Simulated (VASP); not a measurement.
OSZICAR of a VASP run on LiF (space group Fm-3m):

File OSZICAR:
```
       N       E                     dE             d eps       ncg     rms          rms(c)
DAV:   1     0.114234195254E+02    0.11423E+02   -0.44777E+03    62   0.807E+02
DAV:   2    -0.105680983858E+02   -0.21992E+02   -0.21639E+02    55   0.153E+02
DAV:   3    -0.108969749306E+02   -0.32888E+00   -0.32858E+00    63   0.172E+01
DAV:   4    -0.108980920600E+02   -0.11171E-02   -0.11171E-02    88   0.964E-01
DAV:   5    -0.108980921927E+02   -0.13274E-06   -0.13254E-06    64   0.104E-02    0.429E+00
DAV:   6    -0.104366361026E+02    0.46146E+00   -0.15534E+00    54   0.920E+00    0.214E+00
DAV:   7    -0.103888981760E+02    0.47738E-01   -0.34035E-02    80   0.152E+00    0.116E+00
DAV:   8    -0.103743026829E+02    0.14595E-01   -0.12945E-02    71   0.144E+00    0.574E-02
DAV:   9    -0.103743274759E+02   -0.24793E-04   -0.27611E-04    71   0.172E-01    0.257E-02
DAV:  10    -0.103743355019E+02   -0.80260E-05   -0.36682E-05    64   0.542E-02    0.231E-03
DAV:  11    -0.103743352026E+02    0.29926E-06   -0.64497E-07    77   0.792E-03
   1 F= -.10374335E+02 E0= -.10375322E+02  d E =0.296075E-02
```

**Question.** Which electronic solver shows in the log?

**Answer.** It is blocked Davidson (ALGO = Normal, or the opening steps of other solvers). The INCAR had ALGO = Normal.

**Question.** Can the final energy be trusted as converged?

**Answer.** Only in the electronic loop: self-consistency was reached, but the cutoff (320 eV, low for fluorine) and the 2×2×2 k-mesh are coarse, so the energy isn't converged in the basis and may not be in the mesh. The loop stopped with EDIFF = 1E-6, NELM = 100 (LDA (Ceperley-Alder, Perdew-Zunger), plane waves, VASP's LDA PAW potentials (set 64)).

The structure comes from a computed database's LiF entry; how it stands against other phases isn't given here. The cell was not relaxed at this level. The k-mesh is coarse (spacing up to 1.37 per Å, 2π included), so the numbers may not be converged in it. The run is one of a series of settings (ENCUT = 320, GGA removed, ISMEAR = 1, SIGMA = 0.136, KPOINTS 2×2×2 Γ-centred mesh, POTCAR Li_sv F (LDA.64 set) against the base run), some of them coarse on purpose.
